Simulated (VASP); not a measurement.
Computed with PBE GGA, VASP's PBE PAW potentials (set 64) (plane waves; VASP).

VASP input:

### POSCAR
```
C31Si33
1
    8.7583314355     0.0000000000     0.0000000000
    0.0000000000     8.7583314355    -0.0000000000
   -0.0000000000    -0.0000000000     8.7583314355
Si C
33 31
Direct
  0.5000000000   0.0000000000   0.0000000000
  0.7500000000   0.2500000000   0.0000000000
  0.7500000000   0.0000000000   0.2500000000
  0.0000000000   0.0000000000   0.0000000000
  0.2500000000   0.2500000000   0.0000000000
  0.5000000000   0.5000000000   0.0000000000
  0.7500000000   0.7500000000   0.0000000000
  0.2500000000   0.0000000000   0.2500000000
  0.5023210000   0.2556390000   0.2515680000
  0.6194760000   0.3708670000   0.3766670000
  0.7443200000   0.4950950000   0.2507830000
  0.5000000000   0.0000000000   0.5000000000
  0.7451240000   0.2475020000   0.4952490000
  0.7500000000   0.0000000000   0.7500000000
  0.0000000000   0.5000000000   0.0000000000
  0.2500000000   0.7500000000   0.0000000000
  0.0000000000   0.2500000000   0.2500000000
  0.2500000000   0.5000000000   0.2500000000
  0.5000000000   0.7500000000   0.2500000000
  0.0000000000   0.0000000000   0.5000000000
  0.2500000000   0.2500000000   0.5000000000
  0.4976020000   0.5004570000   0.4955750000
  0.7500000000   0.7500000000   0.5000000000
  0.2500000000   0.0000000000   0.7500000000
  0.5000000000   0.2500000000   0.7500000000
  0.7500000000   0.5000000000   0.7500000000
  0.0000000000   0.7500000000   0.2500000000
  0.0000000000   0.5000000000   0.5000000000
  0.2500000000   0.7500000000   0.5000000000
  0.0000000000   0.2500000000   0.7500000000
  0.2500000000   0.5000000000   0.7500000000
  0.5000000000   0.7500000000   0.7500000000
  0.0000000000   0.7500000000   0.7500000000
  0.6205560000   0.1262700000   0.1226650000
  0.8799640000   0.3789240000   0.1284400000
  0.8802160000   0.1281620000   0.3760380000
  0.1250000000   0.1250000000   0.1250000000
  0.3781330000   0.3755590000   0.1210810000
  0.6274840000   0.6194480000   0.1251510000
  0.8750000000   0.8750000000   0.1250000000
  0.3789040000   0.1262100000   0.3744880000
  0.8769430000   0.6289840000   0.3721900000
  0.6306730000   0.1204140000   0.6284030000
  0.8796940000   0.3775510000   0.6282640000
  0.8750000000   0.1250000000   0.8750000000
  0.1250000000   0.6250000000   0.1250000000
  0.3750000000   0.8750000000   0.1250000000
  0.1250000000   0.3750000000   0.3750000000
  0.3696710000   0.6215410000   0.3722810000
  0.6250000000   0.8750000000   0.3750000000
  0.1250000000   0.1250000000   0.6250000000
  0.3790660000   0.3693880000   0.6206950000
  0.6282760000   0.6215820000   0.6243370000
  0.8750000000   0.8750000000   0.6250000000
  0.3750000000   0.1250000000   0.8750000000
  0.6250000000   0.3750000000   0.8750000000
  0.8750000000   0.6250000000   0.8750000000
  0.1250000000   0.8750000000   0.3750000000
  0.1250000000   0.6250000000   0.6250000000
  0.3750000000   0.8750000000   0.6250000000
  0.1250000000   0.3750000000   0.8750000000
  0.3750000000   0.6250000000   0.8750000000
  0.6250000000   0.8750000000   0.8750000000
  0.1250000000   0.8750000000   0.8750000000
```

**KPOINTS**
```
Automatic mesh
0
G
  1 1 1
0 0 0
```

### INCAR
```
NELM=100   # most electronic steps
ISYM=0
LASPH=.True.
NELECT=257.0
EDIFF=1E-5
LWAVE=.True.
ISMEAR=0
GGA=PE
LCHARG=.False.
NSW=60   # most ionic steps
LORBIT=10
SIGMA=0.05   # width (eV)
MAGMOM=64*0.0156
ALGO=Fast   # Davidson, then RMM-DIIS
LREAL=Auto
PREC=Normal
ISIF=2
EDIFFG=-0.03
IBRION=2
ISPIN=2
ENCUT=400
SYSTEM=C31Si33
NELMIN=4
NUPDOWN=1
```

POTCAR, in this order: Si C (PBE.64 set). Program: vasp_gam.

Output

OSZICAR:
```
...
RMM:   5    -0.460447366184E+03   -0.81675E-03   -0.16116E-02   661   0.300E-01    0.183E-01
RMM:   6    -0.460447640801E+03   -0.27462E-03   -0.39861E-03   683   0.136E-01    0.786E-02
RMM:   7    -0.460447665829E+03   -0.25027E-04   -0.66215E-04   662   0.583E-02    0.347E-02
RMM:   8    -0.460447677585E+03   -0.11756E-04   -0.20704E-04   662   0.311E-02    0.183E-02
RMM:   9    -0.460447678214E+03   -0.62946E-06   -0.34058E-05   465   0.144E-02
   5 F= -.46044768E+03 E0= -.46044768E+03  d E =-.588363E+00  mag=     1.0000
       N       E                     dE             d eps       ncg     rms          rms(c)
DAV:   1    -0.460563499604E+03   -0.11582E+00   -0.12723E+01   644   0.914E+00    0.114E+00
RMM:   2    -0.460559814459E+03    0.36851E-02   -0.20636E-01   644   0.112E+00    0.443E-01
RMM:   3    -0.460555047998E+03    0.47665E-02   -0.46178E-02   644   0.464E-01    0.164E-01
RMM:   4    -0.460555539523E+03   -0.49152E-03   -0.85170E-03   651   0.191E-01    0.879E-02
RMM:   5    -0.460555602350E+03   -0.62827E-04   -0.12148E-03   662   0.815E-02    0.498E-02
RMM:   6    -0.460555616552E+03   -0.14202E-04   -0.29383E-04   670   0.371E-02    0.241E-02
RMM:   7    -0.460555620417E+03   -0.38654E-05   -0.57454E-05   550   0.167E-02
   6 F= -.46055562E+03 E0= -.46055562E+03  d E =-.696305E+00  mag=     1.0000
       N       E                     dE             d eps       ncg     rms          rms(c)
DAV:   1    -0.460668033774E+03   -0.11242E+00   -0.13576E+01   648   0.974E+00    0.116E+00
RMM:   2    -0.460686956534E+03   -0.18923E-01   -0.39705E-01   644   0.157E+00    0.542E-01
RMM:   3    -0.460685158069E+03    0.17985E-02   -0.58309E-02   650   0.579E-01    0.316E-01
RMM:   4    -0.460684428618E+03    0.72945E-03   -0.14365E-02   651   0.255E-01    0.111E-01
RMM:   5    -0.460684604510E+03   -0.17589E-03   -0.22355E-03   671   0.110E-01    0.682E-02
RMM:   6    -0.460684620694E+03   -0.16184E-04   -0.47201E-04   661   0.502E-02    0.295E-02
RMM:   7    -0.460684631514E+03   -0.10820E-04   -0.94045E-05   621   0.227E-02    0.113E-02
RMM:   8    -0.460684631770E+03   -0.25547E-06   -0.25345E-05   418   0.111E-02
   7 F= -.46068463E+03 E0= -.46068463E+03  d E =-.129011E+00  mag=     1.0000
       N       E                     dE             d eps       ncg     rms          rms(c)
DAV:   1    -0.460685962665E+03   -0.13312E-02   -0.12742E-01   744   0.941E-01    0.112E-01
RMM:   2    -0.460686141690E+03   -0.17903E-03   -0.37951E-03   644   0.153E-01    0.525E-02
RMM:   3    -0.460686125431E+03    0.16259E-04   -0.56353E-04   651   0.562E-02    0.305E-02
RMM:   4    -0.460686117289E+03    0.81413E-05   -0.13621E-04   649   0.249E-02    0.104E-02
RMM:   5    -0.460686118830E+03   -0.15407E-05   -0.20033E-05   406   0.108E-02
   8 F= -.46068612E+03 E0= -.46068612E+03  d E =-.130498E+00  mag=     1.0000
       N       E                     dE             d eps       ncg     rms          rms(c)
DAV:   1    -0.460709082540E+03   -0.22965E-01   -0.26996E+00   685   0.432E+00    0.514E-01
RMM:   2    -0.460711022024E+03   -0.19395E-02   -0.60890E-02   644   0.623E-01    0.224E-01
RMM:   3    -0.460710229613E+03    0.79241E-03   -0.97623E-03   644   0.237E-01    0.104E-01
RMM:   4    -0.460710246008E+03   -0.16395E-04   -0.24284E-03   650   0.103E-01    0.419E-02
RMM:   5    -0.460710263192E+03   -0.17183E-04   -0.32493E-04   661   0.428E-02    0.249E-02
RMM:   6    -0.460710267336E+03   -0.41445E-05   -0.76943E-05   607   0.199E-02
   9 F= -.46071027E+03 E0= -.46071027E+03  d E =-.241485E-01  mag=     1.0000
       N       E                     dE             d eps       ncg     rms          rms(c)
DAV:   1    -0.460710349300E+03   -0.86109E-04   -0.10993E-02   776   0.276E-01    0.333E-02
RMM:   2    -0.460710358725E+03   -0.94245E-05   -0.25798E-04   644   0.403E-02    0.143E-02
RMM:   3    -0.460710356778E+03    0.19470E-05   -0.44018E-05   501   0.157E-02    0.708E-03
RMM:   4    -0.460710356739E+03    0.39192E-07   -0.89052E-06   383   0.655E-03
  10 F= -.46071036E+03 E0= -.46071036E+03  d E =-.242379E-01  mag=     1.0000
       N       E                     dE             d eps       ncg     rms          rms(c)
DAV:   1    -0.460715354007E+03   -0.49972E-02   -0.52815E-01   660   0.194E+00    0.220E-01
RMM:   2    -0.460715852921E+03   -0.49891E-03   -0.10986E-02   644   0.263E-01    0.958E-02
RMM:   3    -0.460715767126E+03    0.85795E-04   -0.17694E-03   649   0.994E-02    0.490E-02
RMM:   4    -0.460715755099E+03    0.12028E-04   -0.42987E-04   655   0.436E-02    0.181E-02
RMM:   5    -0.460715761359E+03   -0.62603E-05   -0.71203E-05   557   0.181E-02
  11 F= -.46071576E+03 E0= -.46071576E+03  d E =-.540462E-02  mag=     1.0000
       N       E                     dE             d eps       ncg     rms          rms(c)
DAV:   1    -0.460715877514E+03   -0.12242E-03   -0.16418E-02   768   0.341E-01    0.394E-02
RMM:   2    -0.460715895594E+03   -0.18080E-04   -0.36524E-04   644   0.479E-02    0.178E-02
RMM:   3    -0.460715893727E+03    0.18669E-05   -0.60928E-05   575   0.184E-02    0.973E-03
RMM:   4    -0.460715893232E+03    0.49494E-06   -0.12740E-05   384   0.792E-03
  12 F= -.46071589E+03 E0= -.46071589E+03  d E =-.553649E-02  mag=     1.0000
       N       E                     dE             d eps       ncg     rms          rms(c)
DAV:   1    -0.460717372178E+03   -0.14785E-02   -0.16372E-01   644   0.107E+00    0.125E-01
RMM:   2    -0.460717586360E+03   -0.21418E-03   -0.41929E-03   644   0.162E-01    0.596E-02
RMM:   3    -0.460717571184E+03    0.15175E-04   -0.71523E-04   656   0.616E-02    0.325E-02
RMM:   4    -0.460717569993E+03    0.11908E-05   -0.16745E-04   661   0.269E-02    0.123E-02
RMM:   5    -0.460717572135E+03   -0.21419E-05   -0.23708E-05   420   0.113E-02
  13 F= -.46071757E+03 E0= -.46071757E+03  d E =-.167890E-02  mag=     1.0000
       N       E                     dE             d eps       ncg     rms          rms(c)
DAV:   1    -0.460717572617E+03   -0.26232E-05   -0.46872E-05   631   0.186E-02    0.360E-03
RMM:   2    -0.460717572678E+03   -0.60936E-07   -0.16196E-06   361   0.343E-03    0.207E-03
RMM:   3    -0.460717572652E+03    0.25990E-07   -0.34943E-08   121   0.126E-03    0.117E-03
RMM:   4    -0.460717572623E+03    0.28398E-07   -0.14251E-08   105   0.126E-03
  14 F= -.46071757E+03 E0= -.46071757E+03  d E =-.167939E-02  mag=     1.0000
       N       E                     dE             d eps       ncg     rms          rms(c)
DAV:   1    -0.460718333920E+03   -0.76127E-03   -0.59789E-02   644   0.652E-01    0.610E-02
RMM:   2    -0.460718355828E+03   -0.21908E-04   -0.88074E-04   644   0.739E-02    0.299E-02
RMM:   3    -0.460718353429E+03    0.23992E-05   -0.22577E-04   658   0.307E-02    0.151E-02
RMM:   4    -0.460718356121E+03   -0.26921E-05   -0.44309E-05   477   0.134E-02
  15 F= -.46071836E+03 E0= -.46071836E+03  d E =-.783498E-03  mag=     1.0000
       N       E                     dE             d eps       ncg     rms          rms(c)
DAV:   1    -0.460718526348E+03   -0.17292E-03   -0.33187E-02   645   0.485E-01    0.458E-02
RMM:   2    -0.460718540453E+03   -0.14105E-04   -0.49877E-04   644   0.555E-02    0.229E-02
RMM:   3    -0.460718540325E+03    0.12884E-06   -0.13052E-04   658   0.232E-02    0.120E-02
RMM:   4    -0.460718541904E+03   -0.15791E-05   -0.24250E-05   423   0.101E-02
  16 F= -.46071854E+03 E0= -.46071854E+03  d E =-.969280E-03  mag=     1.0000
       N       E                     dE             d eps       ncg     rms          rms(c)
DAV:   1    -0.460718984734E+03   -0.44441E-03   -0.75617E-02   644   0.731E-01    0.701E-02
RMM:   2    -0.460718999481E+03   -0.14747E-04   -0.10931E-03   644   0.826E-02    0.329E-02
RMM:   3    -0.460718988466E+03    0.11016E-04   -0.28449E-04   652   0.348E-02    0.154E-02
RMM:   4    -0.460718992644E+03   -0.41786E-05   -0.60838E-05   513   0.150E-02
  17 F= -.46071899E+03 E0= -.46071899E+03  d E =-.450740E-03  mag=     1.0000
```

File OUTCAR:
```
------------------------ aborting loop because EDIFF is reached ----------------------------------------
  FORCE on cell =-STRESS in cart. coord.  units (eV):
  Direction    XX          YY          ZZ          XY          YZ          ZX
  --------------------------------------------------------------------------------------
  Total       28.5948610     28.5999569     28.5916509      0.0199094     -0.0160985      0.0294033
  in kB       68.1921596     68.2043123     68.1845042      0.0474793     -0.0383911      0.0701200
  external PRESSURE =      68.1936587 kB  Pullay stress =       0.0000000 kB
  volume of cell :      671.84
      direct lattice vectors                 reciprocal lattice vectors
     8.758331436  0.000000000  0.000000000     0.114176999  0.000000000  0.000000000
     0.000000000  8.758331436  0.000000000     0.000000000  0.114176999  0.000000000
     0.000000000  0.000000000  8.758331436     0.000000000  0.000000000  0.114176999
  FREE ENERGIE OF THE ION-ELECTRON SYSTEM (eV)
  ---------------------------------------------------
  free  energy   TOTEN  =      -460.7189926441 eV

  energy  without entropy=     -460.7189926104  energy(sigma->0) =     -460.71899263

 total charge

# of ion       s       p       d       tot
------------------------------------------
    1        0.700   0.982   0.000   1.682
    2        0.697   0.963   0.000   1.660
    3        0.697   0.962   0.000   1.660
    4        0.698   0.973   0.000   1.672
    5        0.700   0.983   0.000   1.683
    6        0.697   0.962   0.000   1.660
    7        0.700   0.983   0.000   1.683
    8        0.700   0.983   0.000   1.683
    9        0.714   1.035   0.000   1.749
   10        0.783   1.258   0.000   2.041
   11        0.714   1.035   0.000   1.749
   12        0.697   0.962   0.000   1.660
   13        0.714   1.035   0.000   1.748
   14        0.700   0.983   0.000   1.683
   15        0.700   0.983   0.000   1.683
   16        0.698   0.973   0.000   1.672
   17        0.697   0.962   0.000   1.660
   18        0.697   0.963   0.000   1.660
   19        0.697   0.962   0.000   1.660
   20        0.700   0.983   0.000   1.683
   21        0.697   0.963   0.000   1.660
   22        0.713   1.035   0.000   1.748
   23        0.697   0.963   0.000   1.660
   24        0.698   0.973   0.000   1.672
   25        0.697   0.963   0.000   1.660
   26        0.697   0.963   0.000   1.660
   27        0.700   0.983   0.000   1.683
   28        0.697   0.962   0.000   1.660
   29        0.700   0.982   0.000   1.682
   30        0.700   0.982   0.000   1.682
   31        0.700   0.982   0.000   1.682
   32        0.700   0.983   0.000   1.683
   33        0.698   0.973   0.000   1.672
   34        0.834   1.729   0.000   2.563
   35        0.834   1.729   0.000   2.563
   36        0.834   1.729   0.000   2.563
   37        0.833   1.725   0.000   2.558
   38        0.834   1.729   0.000   2.563
   39        0.834   1.729   0.000   2.563
   40        0.833   1.725   0.000   2.558
   41        0.834   1.729   0.000   2.563
   42        0.834   1.729   0.000   2.563
   43        0.834   1.729   0.000   2.563
   44        0.834   1.729   0.000   2.563
   45        0.833   1.725   0.000   2.558
   46        0.833   1.725   0.000   2.558
   47        0.833   1.724   0.000   2.557
   48        0.837   1.706   0.000   2.542
   49        0.834   1.729   0.000   2.563
   50        0.837   1.705   0.000   2.542
   51        0.833   1.725   0.000   2.557
   52        0.834   1.729   0.000   2.563
   53        0.834   1.729   0.000   2.563
   54        0.833   1.725   0.000   2.558
   55        0.833   1.725   0.000   2.558
   56        0.837   1.706   0.000   2.542
   57        0.833   1.725   0.000   2.558
   58        0.841   1.746   0.000   2.587
   59        0.833   1.724   0.000   2.557
   60        0.833   1.724   0.000   2.557
   61        0.841   1.746   0.000   2.587
   62        0.833   1.724   0.000   2.557
   63        0.841   1.746   0.000   2.587
   64        0.836   1.709   0.000   2.545
--------------------------------------------------
tot         49.077  86.136   0.000 135.214

 magnetization (x)

# of ion       s       p       d       tot
------------------------------------------
    1        0.000   0.003   0.000   0.003
    2        0.000   0.003   0.000   0.003
    3        0.000   0.003   0.000   0.003
    4        0.000   0.004   0.000   0.004
    5        0.000   0.003   0.000   0.003
    6        0.000   0.003   0.000   0.003
    7        0.000   0.003   0.000   0.003
    8        0.000   0.003   0.000   0.003
    9        0.001   0.005   0.000   0.005
   10        0.014  -0.001   0.000   0.014
   11        0.001   0.005   0.000   0.005
   12        0.000   0.003   0.000   0.003
   13        0.001   0.005   0.000   0.005
   14        0.000   0.003   0.000   0.003
   15        0.000   0.003   0.000   0.003
   16        0.000   0.004   0.000   0.004
   17        0.000   0.003   0.000   0.003
...
```
(Selected blocks of OUTCAR.)

**CONTCAR**
```
C31Si33
   1.00000000000000
     8.7583314355000006    0.0000000000000000    0.0000000000000000
     0.0000000000000000    8.7583314355000006    0.0000000000000000
     0.0000000000000000    0.0000000000000000    8.7583314355000006
  Si              C
    33    31
Direct
     0.4993869211499425    0.9976294490794165    0.9976351884034108
     0.7511304670787270    0.2489454753710077    0.9994249027698568
     0.7511701024806975    0.9996683152599221    0.2488155626570801
     0.9998079484264406    0.0002017702029106    0.0002085310102589
     0.2479785298697735    0.2490065327447464    0.9976519755568795
     0.4994399700221758    0.5006567093818859    0.9995347657839645
     0.7510580248216965    0.7518952977644991    0.9977453465592647
     0.2479446712830227    0.9975599513791950    0.2490209824024143
     0.4826782428932679    0.2323507921034556    0.2323280125178550
     0.6250164109620571    0.3747321283638722    0.3750435726450118
     0.7676306537263479    0.5171718116041216    0.2325151807456622
     0.4993827740776863    0.9995317620812658    0.5006764217616174
     0.7676393704948513    0.2322156613275623    0.5174226455467580
     0.7510354084809594    0.9974872977657536    0.7521558270214115
     0.0023167409933560    0.5006295874040052    0.9976923589725448
     0.2506603109450007    0.7494113314183214    0.0002788596697654
     0.0005268180898581    0.2488870573756735    0.2489021902710839
     0.2500018717813128    0.5008244326918794    0.2488183380426224
     0.4993497213222604    0.7500764767332272    0.2489238526562041
     0.0024084512693491    0.9976372696442470    0.5006841975668073
     0.2499923475009752    0.2489814337448716    0.5006331876503101
     0.4825973155758690    0.5174177799388260    0.5174360226633474
     0.7511494723272917    0.7501505458227558    0.5006731687329694
     0.2506765374460631    0.0003960136270357    0.7493162112287479
     0.4992734313759161    0.2489103637853120    0.7500758510402912
     0.7511455125264094    0.5007991731877200    0.7499287274860706
     0.0023762562575839    0.7520091645860899    0.2490232565935253
     0.0005548178270956    0.5006431056614460    0.5006475908814385
     0.2479593592191537    0.7520647169497259    0.5006591639220412
     0.0024212259682254    0.2490036182122142    0.7520232190300551
     0.2479094910136221    0.5006887686531023    0.7521728192364449
     0.4993558570512937    0.7521004498186146    0.7520993236709111
     0.9997370581840751    0.7493694249933283    0.7493863117687679
     0.6255048818108059    0.1191477424624821    0.1189114110303226
     0.8809295152719213    0.3744755387477706    0.1190845198677298
     0.8810316681764141    0.1190737545759945    0.3745794152871938
     0.1250888678872569    0.1241690543483492    0.1242214413317055
     0.3694289389228970    0.3751435131672786    0.1189461916499926
     0.6249657083447445    0.6304846170221180    0.1191384707466797
     0.8757947837205470    0.8749196165620233    0.1242253314191632
     0.3693774841416225    0.1189306647041817    0.3751066151123078
     0.8810419221156647    0.6305948506063580    0.3751321862446180
     0.6249254073123464    0.1188701968010149    0.6307655094718397
     0.8810779966430996    0.3750965347029621    0.6305721250812166
     0.8758287573921719    0.1241830880021083    0.8749152744562885
     0.1252708804622440    0.6254571459122682    0.1241964700160769
     0.3746250864285314    0.8746847376358560    0.1242583726127739
     0.1253718595382824    0.3748871517482259    0.3746542360852321
     0.3693592115863270    0.6306920118800927    0.3745128885523835
     0.6253494317566468    0.8748924216329861    0.3746996724132034
     0.1253374481487654    0.1243203402048872    0.6253298347373057
     0.3692920314465670    0.3745453901241773    0.6307184398249643
     0.6254857582212905    0.6308217841311697    0.6306054158729598
     0.8757936452218500    0.8746983358859872    0.6254215925322688
     0.3746112980875635    0.1242563609056854    0.8747187891981243
     0.6253200836854422    0.3748558724494158    0.8746037113078884
     0.8757843244651400    0.6253885406028483    0.8747139162996694
     0.1251255833087997    0.8747927015325907    0.3748204239627080
     0.1250560500057256    0.6254179407875015    0.6254412255227826
     0.3746224254317013    0.8749773786109298    0.6254134023624807
     0.1251141198352163    0.3748210257229983    0.8749521122332742
     0.3746414205513789    0.6254418686756037    0.8749966152337579
     0.6252622163052990    0.8746665619218543    0.8749829883885105
     0.1252921013313756    0.8748325892542579    0.8746828346791762
```

### OUTCAR
```
 val. band max:        9.1003613303   @ k =   0.0000   0.0000   0.0000

 cond. band min:       9.3673602631   @ k =   0.0000   0.0000   0.0000


 Fermi energy:         9.2850961175

 spin component 1

 k-point     1 :       0.0000    0.0000    0.0000
  band No.  band energies     occupation
      1      -7.2656      1.00000
      2      -5.7449      1.00000
      3      -5.7446      1.00000
      4      -5.7438      1.00000
      5      -5.7133      1.00000
      6      -5.7128      1.00000
      7      -5.4045      1.00000
      8      -4.3646      1.00000
      9      -4.3642      1.00000
     10      -4.3640      1.00000
     11      -4.3444      1.00000
     12      -4.3438      1.00000
     13      -4.3434      1.00000
     14      -4.2443      1.00000
     15      -4.2438      1.00000
     16      -4.2154      1.00000
     17      -4.2150      1.00000
     18      -4.2143      1.00000
     19      -3.8912      1.00000
     20      -3.7677      1.00000
     21      -3.7676      1.00000
     22      -3.7671      1.00000
     23      -3.1294      1.00000
     24      -2.3166      1.00000
     25      -2.3164      1.00000
     26      -2.1949      1.00000
     27      -2.0939      1.00000
     28      -2.0932      1.00000
     29      -2.0930      1.00000
     30      -2.0721      1.00000
     31      -2.0718      1.00000
     32      -0.7008      1.00000
     33      -0.3548      1.00000
     34      -0.3546      1.00000
     35      -0.3545      1.00000
     36      -0.2384      1.00000
     37       0.2884      1.00000
     38       0.2886      1.00000
     39       0.2890      1.00000
     40       0.9946      1.00000
     41       0.9953      1.00000
     42       0.9956      1.00000
     43       1.1182      1.00000
     44       1.1184      1.00000
     45       1.1189      1.00000
     46       1.9352      1.00000
     47       1.9354      1.00000
     48       1.9357      1.00000
     49       2.1387      1.00000
...
```

At this cut-off the stress carries a Pulay error, which pulls relaxed volumes low. The cell is charged, with a uniform compensating background. The supercell is sampled at Γ alone, which is coarse: total energies, pressure and levels can be off, energies of defects by several tenths of an eV.

The cell is a supercell with a defect, built from SiC (zinc blende): Si_C, charge -1.
